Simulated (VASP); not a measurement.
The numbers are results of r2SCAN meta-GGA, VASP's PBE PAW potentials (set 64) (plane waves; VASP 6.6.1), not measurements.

VASP ran on this input.

### POSCAR
```
Al2CdS4
1
   -2.7894820543     2.7894820099     5.0876125478
    2.7894820543    -2.7894820099     5.0876125478
    2.7894820099     2.7894820543    -5.0876125478
Al Cd S
2 1 4
Direct
  0.5000000000   0.5000000000   0.0000000000
  0.2500000000   0.7500000000   0.5000000000
  0.0000000000   0.0000000000   0.0000000000
  0.3993050488   0.8549719843   0.9852045809
  0.8697674034   0.4141004678   0.0147954191
  0.1450280157   0.1302325966   0.5443330645
  0.5858995322   0.6006949512   0.4556669355
```

File KPOINTS:
```
Regular mesh
0
Gamma
  5 5 5
0 0 0
```

### INCAR
```
SYSTEM = Al2CdS4
PREC = Accurate
ENCUT = 400
EDIFF = 1E-6
NELM = 100
ALGO = Normal
LREAL = .FALSE.
LASPH = .TRUE.
ISMEAR = 0
SIGMA = 0.05
METAGGA = R2SCAN
LMIXTAU = .TRUE.
LMAXMIX = 4
LWAVE = .FALSE.
LCHARG = .FALSE.
IBRION = 2
ISIF = 3
NSW = 60
EDIFFG = -0.02
```

POTCAR, in this order: Al Cd S (PBE.64 set). Program: vasp_std.

Output of the run:

**OUTCAR**
```
 ion  position               nearest neighbor table
   1  0.500  0.500  0.000-   7 2.26   6 2.26   4 2.26   5 2.26
   2  0.250  0.750  0.500-   4 2.25   6 2.25   5 2.25   7 2.25
   3  0.000  0.000  0.000-   5 2.55   7 2.55   6 2.55   4 2.55
   4  0.399  0.855  0.985-   2 2.25   1 2.26   3 2.55
   5  0.870  0.414  0.015-   2 2.25   1 2.26   3 2.55
   6  0.145  0.130  0.544-   2 2.25   1 2.26   3 2.55
   7  0.586  0.601  0.456-   2 2.25   1 2.26   3 2.55
  LATTYP: Found a body centered tetragonal cell.
 ALAT       =     5.5789640642
 C/A-ratio  =     1.8238556439
 Subroutine PRICEL returns:
 Original cell was already a primitive cell.
 Subroutine GETGRP returns: Found  4 space group operations
The static configuration has the point symmetry S_4 .
The dynamic configuration has the point symmetry S_4 .
 Subroutine INISYM returns: Found  4 space group operations
 Subroutine IBZKPT returns following result:
 Found     21 irreducible k-points:

 Following reciprocal coordinates:
            Coordinates               Weight
  0.000000  0.000000  0.000000      1.000000
  0.200000  0.000000 -0.000000      8.000000
  0.400000 -0.000000  0.000000      8.000000
  0.200000  0.200000 -0.000000      8.000000
  0.400000  0.200000  0.000000      8.000000
 -0.400000 -0.200000 -0.400000      8.000000
 -0.400000  0.200000  0.000000      8.000000
  0.400000 -0.200000 -0.200000      8.000000
 -0.200000  0.200000 -0.000000      4.000000
  0.400000  0.400000  0.000000      8.000000
 -0.400000  0.400000 -0.000000      4.000000
  0.200000  0.200000  0.200000      8.000000
 -0.200000  0.200000  0.200000      4.000000
 -0.400000  0.400000  0.200000      4.000000
  0.400000 -0.400000  0.200000      4.000000
 -0.200000  0.400000  0.200000      8.000000
 -0.400000 -0.400000  0.200000      8.000000
 -0.200000 -0.400000  0.200000      8.000000
 -0.200000 -0.200000  0.200000      2.000000
 -0.400000  0.400000  0.400000      4.000000
 -0.400000 -0.400000  0.400000      2.000000
   k-points           NKPTS =     21   k-points in BZ     NKDIM =     21   number of bands    NBANDS=     25
   number of dos      NEDOS =    301   number of ions     NIONS =      7
   total plane-waves  NPLWV =  74088
   dimension x,y,z NGX =    42 NGY =   42 NGZ =   42
   dimension x,y,z NGXF=    84 NGYF=   84 NGZF=   84
   ions per type =               2   1   4
   PREC   = accura    normal or accurate (medium, high low for compatibility)
   ISTART =      0    job   : 0-new  1-cont  2-samecut
   ICHARG =      2    charge: 1-file 2-atom 10-const
   ISPIN  =      1    spin polarized calculation?
   LNONCOLLINEAR =      F non collinear calculations
   LSORBIT =      F    spin-orbit coupling
   INIWAV =      1    electr: 0-lowe 1-rand  2-diag
   ENCUT  =  400.0 eV  29.40 Ry    5.42 a.u.  10.50 10.50 10.50*2*pi/ulx,y,z
   NELM   =    100;   NELMIN=  2; NELMDL= -5     # of ELM steps
   EDIFF  = 0.1E-05   stopping-criterion for ELM
   LREAL  =      F    real-space projection
   NLSPLINE    = F    spline interpolate recip. space projectors
   LMAXMIX     =    4 max onsite mixed and CHGCAR
   VOSKOWN=      0    Vosko Wilk Nusair interpolation
   EDIFFG = -.2E-01   stopping-criterion for IOM
   NSW    =     60    number of steps for IOM
   NBLOCK =      1;   KBLOCK =     60    inner block; outer block
   IBRION =      2    ionic relax: 0-MD 1-quasi-New 2-CG
   NFREE  =      1    steps in history (QN), initial steepest desc. (CG)
   ISIF   =      3    stress and relaxation
   ISYM   =      2    0-nonsym 1-usesym 2-fastsym
   TEIN   =    0.0    initial temperature
   TEBEG  =    0.0;   TEEND  =   0.0 temperature during run
   SMASS  =  -3.00    Nose mass-parameter (am)
   PSTRESS=    0.0 pullay stress
   NELECT =      42.0000    total number of electrons
...
```

OSZICAR:
```
       N       E                     dE             d eps       ncg     rms          rms(c)
DAV:   1     0.168169427871E+03    0.16817E+03   -0.16759E+04  1050   0.121E+03
DAV:   2    -0.684861135946E+02   -0.23666E+03   -0.23299E+03  1322   0.269E+02
DAV:   3    -0.840603397472E+02   -0.15574E+02   -0.15546E+02  1266   0.742E+01
DAV:   4    -0.842788552033E+02   -0.21852E+00   -0.21833E+00  1387   0.937E+00
DAV:   5    -0.842836316008E+02   -0.47764E-02   -0.47750E-02  1364   0.135E+00    0.135E+01
DAV:   6    -0.757343856737E+02    0.85492E+01   -0.73390E+00  1217   0.368E+01    0.136E+01
DAV:   7    -0.731938240534E+02    0.25406E+01   -0.16771E+00  1189   0.945E+00    0.756E+00
DAV:   8    -0.749596088155E+02   -0.17658E+01   -0.22829E+00  1278   0.886E+00    0.221E+00
DAV:   9    -0.735532101112E+02    0.14064E+01   -0.47278E-01  1165   0.515E+00    0.144E+00
DAV:  10    -0.736504602893E+02   -0.97250E-01   -0.19649E-01  1144   0.303E+00    0.596E-01
DAV:  11    -0.737236997703E+02   -0.73239E-01   -0.91573E-02  1067   0.245E+00    0.349E-01
DAV:  12    -0.737256077236E+02   -0.19080E-02   -0.23468E-03  1372   0.381E-01    0.253E-01
DAV:  13    -0.737271351495E+02   -0.15274E-02   -0.40102E-03  1112   0.501E-01    0.784E-02
DAV:  14    -0.737261764301E+02    0.95872E-03   -0.10485E-03  1092   0.289E-01    0.712E-02
DAV:  15    -0.737280148646E+02   -0.18384E-02   -0.10978E-03  1071   0.290E-01    0.455E-02
DAV:  16    -0.737280684305E+02   -0.53566E-04   -0.92305E-05  1412   0.707E-02    0.158E-02
DAV:  17    -0.737280907159E+02   -0.22285E-04   -0.11599E-05  1242   0.257E-02    0.513E-03
DAV:  18    -0.737281090455E+02   -0.18330E-04   -0.11080E-05  1120   0.276E-02    0.401E-03
DAV:  19    -0.737281100079E+02   -0.96231E-06   -0.10769E-06   817   0.102E-02
   1 F= -.73728110E+02 E0= -.73728110E+02  d E =-.737281E+02
       N       E                     dE             d eps       ncg     rms          rms(c)
DAV:   1    -0.737284630707E+02   -0.35403E-03   -0.20003E-02  1138   0.949E-01    0.149E-01
DAV:   2    -0.737283172322E+02    0.14584E-03   -0.12917E-03  1386   0.310E-01    0.666E-02
DAV:   3    -0.737282993398E+02    0.17892E-04   -0.78547E-05  1308   0.682E-02    0.464E-02
DAV:   4    -0.737282768695E+02    0.22470E-04   -0.39721E-05  1259   0.425E-02    0.149E-02
DAV:   5    -0.737282782820E+02   -0.14125E-05   -0.18849E-05  1102   0.366E-02    0.675E-03
DAV:   6    -0.737282794733E+02   -0.11913E-05   -0.14185E-05  1096   0.308E-02    0.431E-03
DAV:   7    -0.737282847866E+02   -0.53133E-05   -0.24514E-06   874   0.139E-02    0.215E-03
DAV:   8    -0.737282847768E+02    0.98380E-08   -0.18222E-07   597   0.345E-03
   2 F= -.73728285E+02 E0= -.73728285E+02  d E =-.174769E-03
```

### OUTCAR
```
------------------------ aborting loop because EDIFF is reached ----------------------------------------
  FORCE on cell =-STRESS in cart. coord.  units (eV):
  Direction    XX          YY          ZZ          XY          YZ          ZX
  --------------------------------------------------------------------------------------
  Total        0.0006408      0.0006408     -0.0858954     -0.0000001     -0.0000000     -0.0000000
  in kB        0.0064772      0.0064772     -0.8682451     -0.0000014     -0.0000000     -0.0000000
  external PRESSURE =      -0.2850969 kB  Pullay stress =       0.0000000 kB
  volume of cell :      158.50
      direct lattice vectors                 reciprocal lattice vectors
    -2.791298200  2.791298150  5.085872488    -0.000000002  0.179128122  0.098311549
     2.791298200 -2.791298150  5.085872488     0.179128122  0.000000002  0.098311549
     2.791298150  2.791298200 -5.085872488     0.179128120  0.179128124  0.000000000
 POSITION                                       TOTAL-FORCE (eV/Angst)
 -----------------------------------------------------------------------------------
      2.79130      2.79130      0.00000        -0.000000     -0.000000     -0.000000
      2.79130      0.00000      2.54294         0.000000      0.000000     -0.000000
      2.79130      2.79130      5.08587         0.000000      0.000000     -0.000000
      4.02189      1.47904      1.36731        -0.007186     -0.002182     -0.006277
     -1.23059      1.31226      6.45319         0.007186      0.002182     -0.006277
      1.47904      1.56071     -1.36731        -0.002182      0.007186      0.006277
      1.31226      1.23059      3.71856         0.002182     -0.007186      0.006277
 -----------------------------------------------------------------------------------
    total drift:                               -0.000004     -0.000006     -0.000023
  FREE ENERGIE OF THE ION-ELECTRON SYSTEM (eV)
  ---------------------------------------------------
  free  energy   TOTEN  =       -73.7282847768 eV

  energy  without entropy=      -73.7282847768  energy(sigma->0) =      -73.72828478

 reached required accuracy - stopping structural energy minimisation
```
(Selected blocks of OUTCAR.)

File CONTCAR:
```
Al2CdS4
   1.00000000000000
    -2.7912981996512740    2.7912981496043776    5.0858724884071460
     2.7912981996512740   -2.7912981496043776    5.0858724884071460
     2.7912981496043776    2.7912981996512740   -5.0858724884071460
  Al              Cd              S
     2     1     4
Direct
     0.5000000000000000    0.5000000000000000    1.0000000000000000
     0.2500000000000000    0.7500000000000000    0.5000000000000000
     1.0000000000000000    1.0000000000000000    1.0000000000000000
     0.3993605576360813    0.8548564328581739    0.9853717145166885
     0.8694847183414854    0.4139888430193910    0.0146282854833115
     0.1451435671418261    0.1305152816585146    0.5445041247779074
     0.5860111569806090    0.6006394423639188    0.4554958752220926
```

The compound is Al2CdS4 in the sg82 structure. This run relaxes it. Symmetry was kept, so distortions that lower it aren't found. The start is the result of an earlier pass.
